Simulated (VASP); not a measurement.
VASP runs on Li$_{2}$Se (antifluorite) share one base input (PBE GGA, plane waves, VASP's PBE PAW potentials (set 64)) and change the settings named in each case.

INCAR:
```
LASPH = .True.   ! aspherical one-centre terms
LCHARG = .False.
SIGMA = 0.05   ! width (eV)
EDIFF = 1E-6
LMAXMIX = 4
ISMEAR = 0   ! Gaussian
PREC = Accurate
ENCUT = 520   ! plane-wave cut-off (eV)
ALGO = Normal   ! blocked Davidson
GGA = PE   ! PBE
ISIF = 2   ! forces and stress, cell fixed
SYSTEM = Li2Se
LWAVE = .False.
LREAL = .False.
NELM = 100
```

### POSCAR
```
Li2Se
3.0683660
  0.0000000000   0.9992582371   0.9652896688
  1.0000000000   0.0000000000   0.9652896688
  1.0000000000   0.9992582371   0.0000000000
Li Se
2 1
direct
  0.2500000000   0.2500000000   0.2500000000
  0.7500000000   0.7500000000   0.7500000000
 -0.0115830000   0.0115830000   0.0115830000
```

File KPOINTS:
```
Automatic mesh
0
Gamma
6 6 6
0 0 0
```

POTCAR, in this order: Li_sv Se (PBE.64 set). Program: vasp_std.

| change | E(σ→0) (eV/atom) | pressure (GPa) | largest force (eV/Å) | gap on the mesh (eV) |
|---|---|---|---|---|
| base run | -3.7049 | -0.86 | 0.206 | 2.85 |
| IVDW = 11 | -3.8828 | -2.86 | 0.198 | 2.85 |
| GGA = 91 | -3.7287 | -0.78 | 0.209 | 2.86 |
| IVDW = 13 | -3.8162 | -1.99 | 0.205 | 2.85 |
| IVDW = 12 | -3.9580 | -3.25 | 0.205 | 2.85 |
| GGA removed, LMIXTAU = .TRUE., METAGGA = R2SCAN | -7.8037 | -1.31 | 0.209 | 3.33 |
 Energies of different potentials or functionals have different zeros.

Left out are runs that ran out of time, are held back, or changed the cell or the kind of run, fixed moments of cells without a moment, rows past the twelfth, gaps on odd meshes, pressures of charged cells and columns that move by less than the noise.

The compound is Li2Se in the antifluorite structure. The cell was not relaxed at this level, it is distorted from the ideal structure.
